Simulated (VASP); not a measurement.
A run of VASP 6.6.1 is set up as follows.

Contents of INCAR:

```
SYSTEM = MgBeS3
  ALGO = Normal
  EDIFF = 1E-6
  ENCUT = 520
  GGA = PE
  ISIF = 2
  ISMEAR = 0
  LASPH = .TRUE.
  LCHARG = .FALSE.
  LREAL = .FALSE.
  LWAVE = .FALSE.
  NBANDS = 33
  NELM = 100
  PREC = Accurate
  SIGMA = 0.1
```

File KPOINTS:

```
k-points
0
G
  4 2 2
  0 0 0
```

The input POSCAR:

```
MgBeS3
1.0
    1.8775995419     -3.2539547486     -0.0000212534
   -5.6102892583     -3.2410089483     -0.0003172689
   -0.0001813164     -0.0006555418     -7.4567977526
Mg Be S
2 2 6
Direct
    0.0006546638      0.6672315317      0.7909060964
    0.5009979159      0.1673447559      0.7907269285
    0.4987557532      0.8323169046      0.3551134038
   -0.0010150089      0.3323618528      0.3548875863
    0.5002492205      0.8332682959      0.6210915695
    0.0005605873      0.3333488465      0.6208266945
    0.5007929119      0.5010744977      0.9798716632
    1.0011181499      0.0011308880      0.9799088842
    0.4989464456      0.4993351718      0.2633112153
    0.9989393608     -0.0007460785      0.2633559585
```

Potentials or basis: VASP PAW PBE potentials, release 64 (Mg, Be, S).

Command:

```sh
$ cat potpaw_PBE.64/Mg/POTCAR potpaw_PBE.64/Be/POTCAR potpaw_PBE.64/S/POTCAR > POTCAR
$ mpirun -np 1 vasp_std > vasp.out
```

What does it give for the largest force?

0.094 eV/Å.

Predict the pressure.

-0.2 GPa.

Estimate the band gap on the k mesh.

1.46 eV.

Forces in eV/Å, atoms in the order of the input:
```
Mg  -0.002  0.000  0.004
Mg   0.000  0.002  0.002
Be  -0.001 -0.002 -0.001
Be   0.001  0.000 -0.004
S    0.001 -0.001 -0.009
S    0.001  0.000 -0.020
S   -0.003  0.001 -0.079
S    0.000  0.003 -0.078
S    0.005  0.000  0.093
S   -0.001 -0.003  0.093
```

Caveat: the k mesh is coarse (spacing up to 0.48 Å⁻¹), so the values aren't converged. A k mesh can miss the band edges.

Cost: the PBE single point behind this (10 atoms in its input) needed 35 s of wall time on one MPI rank of Intel Xeon 6975P-C (Granite Rapids). The host was shared with other jobs.
